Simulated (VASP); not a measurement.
All values below come from PBE GGA, VASP's PBE PAW potentials (set 64) (plane waves; VASP 6.6.1).

A VASP calculation is set up with these files.

INCAR:
```
# general
SYSTEM     = Ga35N35Si
PREC       = Normal
ENCUT      = 400
LREAL      = Auto   # projection in real space or not
LASPH      = .TRUE.   # aspherical one-centre terms
ISYM       = 0
NELECT     = 285.0

# electronic loop
EDIFF      = 1E-6   # SCF stop (eV)
NELM       = 100
NELMIN     = 4
ALGO       = Fast   # Davidson, then RMM-DIIS
LMAXMIX    = 4   # l cut-off of mixed one-centre charges

# smearing
ISMEAR     = 0   # Gaussian
SIGMA      = 0.05

# functional
GGA        = PE

# spin
ISPIN      = 2
MAGMOM     = 71*0.0423
NUPDOWN    = 3

# output
LWAVE      = .TRUE.
LCHARG     = .FALSE.
LORBIT     = 11   # lm-projected

# other
LHYPERFINE = .TRUE.
```

### POSCAR
```
Ga35N35Si
1
    4.8683178927    -8.4321738171     0.0000000000
    4.8683178927     8.4321738171     0.0000000000
    0.0000000000     0.0000000000    10.5562839806
Ga N Si
35 35 1
Direct
  0.2207042448   0.1129429810   0.2503181683
  0.1118834128   0.2231564257   0.9981096043
  0.2232498218   0.1117352659   0.7500024713
  0.1075986912   0.2397038422   0.4989813144
  0.2199530792   0.4430303519   0.2574550632
  0.1118988576   0.5549798964   0.9981386202
  0.2251491761   0.4457463145   0.7455527024
  0.1076530990   0.5341467908   0.4992186295
  0.2205839527   0.7739910579   0.2502992293
  0.1126072768   0.8895319818   0.0016382064
  0.2232602601   0.7779759313   0.7500989936
  0.1134651408   0.8898994460   0.4997743216
  0.5538628822   0.1101385638   0.2502623362
  0.4445539356   0.2227796534   0.0008006682
  0.5556883192   0.1110756247   0.7505684713
  0.4402249863   0.2237743164   0.5009486536
  0.5536118915   0.4467230312   0.2508931627
  0.4446308784   0.5554315241   0.9990342155
  0.5594587129   0.4452154971   0.7488999448
  0.5535795765   0.7733642212   0.2509186198
  0.4445771187   0.8880602246   0.0009509069
  0.5593969462   0.7806069804   0.7489897525
  0.4401810048   0.8828387506   0.5010246918
  0.8876239974   0.1105360657   0.2483518274
  0.7773355406   0.2218812068   0.9995589770
  0.8907587563   0.1131212889   0.7500242243
  0.7717750256   0.2190881840   0.4995315324
  0.8875356845   0.4434813987   0.2484142174
  0.7776505234   0.5554031968   0.0001303894
  0.8906658707   0.4440700784   0.7501153085
  0.7823101679   0.5594433116   0.5017256562
  0.8894663483   0.7779063284   0.2492878322
  0.7777260431   0.8887808093   0.0000648639
  0.8921100453   0.7792994043   0.7513955330
  0.7822842168   0.8891033716   0.5017460525
  0.2186022760   0.1184973383   0.4393166940
  0.1085977828   0.2202592108   0.1853155381
  0.2230092621   0.1109920983   0.9384186337
  0.1127640355   0.2226921043   0.6887877965
  0.1085877188   0.5546289149   0.1854167341
  0.2245531263   0.4454272218   0.9340301610
  0.1128219508   0.5564540050   0.6889425552
  0.2185922218   0.7664556066   0.4393397480
  0.1125901905   0.8894711327   0.1902458703
  0.2230322305   0.7783957382   0.9384978124
  0.1135009559   0.8898983483   0.6877978076
  0.5481184930   0.1072494115   0.4389696215
  0.4445576144   0.2240042332   0.1906284268
  0.5545189118   0.1103908743   0.9390880518
  0.4458074567   0.2233797438   0.6883246176
  0.5521344636   0.4566287841   0.4454202147
  0.4437148793   0.5550867937   0.1856331776
  0.5559533575   0.4446247380   0.9364255701
  0.4532480478   0.5598525567   0.6746328700
  0.5520654154   0.7619838398   0.4454066024
  0.4445294205   0.8869486832   0.1907099289
  0.5558635700   0.7775552451   0.9365027288
  0.4457976333   0.8888655706   0.6883544870
  0.8809388677   0.1068277172   0.4363975165
  0.7754838824   0.2209046587   0.1877614849
  0.8885252099   0.1108761350   0.9380116082
  0.7771749753   0.2217851713   0.6879214595
  0.8810527678   0.4405021012   0.4364424967
  0.7755906622   0.5550305459   0.1891948689
  0.8885044246   0.4440365601   0.9380604509
  0.7814275251   0.5572438773   0.6889791473
  0.8921565655   0.7792439569   0.4378128038
  0.7755480293   0.8869160459   0.1892019433
  0.8901293859   0.7782687367   0.9395434124
  0.7813188140   0.8905784288   0.6890049274
  0.4522413911   0.5593555544   0.5030470709
```

**KPOINTS**
```
Automatic mesh
0
gamma
  1 1 1
0 0 0
```

POTCAR, in this order: Ga N Si (PBE.64 set). Program: vasp_gam. Read from the step before: WAVECAR.

The cell is charged, with a uniform compensating background.  The supercell is sampled at Γ alone, which is coarse: total energies, pressure and levels can be off, energies of defects by several tenths of an eV.

NUPDOWN holds the cell moment at 3 μB, a high-spin state that need not be the ground state.

Estimate the energy per atom (σ→0).

The energy per atom (σ→0) is -5.909 eV/atom.

### OSZICAR
```
       N       E                     dE             d eps       ncg     rms          rms(c)
DAV:   1    -0.419569772036E+03   -0.41957E+03   -0.19569E-06   552   0.384E-03    0.104E-03
RMM:   2    -0.419569772006E+03    0.29871E-07   -0.48757E-07   397   0.163E-03    0.637E-04
RMM:   3    -0.419569771976E+03    0.30401E-07   -0.75319E-08   253   0.658E-04    0.325E-04
RMM:   4    -0.419569771975E+03    0.13461E-08   -0.80926E-08   285   0.595E-04
   1 F= -.41956977E+03 E0= -.41956977E+03  d E =-.828182E-13  mag=     3.0000
```

The cell is a supercell with a defect, built from GaN (wurtzite): Si_Ga-vac_N, charge -1.
